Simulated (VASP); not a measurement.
Data:

```
TaC
1.0
    0.00000     2.23000     2.23000
    2.23000     0.00000     2.23000
    2.23000     2.23000     0.00000
Ta C
1 1
Direct
  0.00000   0.00000   0.00000
  0.50000   0.50000   0.50000
```

Level of theory: LDA (Ceperley-Alder, Perdew-Zunger), VASP's LDA PAW potentials (set 64) (plane waves; VASP). Numerical set-up: 400 eV cut-off, 17×17×17 Γ-centred mesh, Gaussian smearing of 0.10 eV, potentials Ta_pv C.

At this cut-off the stress carries a Pulay error, which pulls relaxed volumes low.

Question: Give the stress tensor in GPa (positive for a compressed cell).

Answer: 
```
-9.78   0.00   0.00
 0.00  -9.78   0.00
 0.00   0.00  -9.78
```
The pressure is its mean diagonal, -9.78 GPa.

The structure is a typed TaC crystal (Fm-3m). The cell was not relaxed at this level. The electron count is odd and the run is not spin-polarised, which forces a metal.
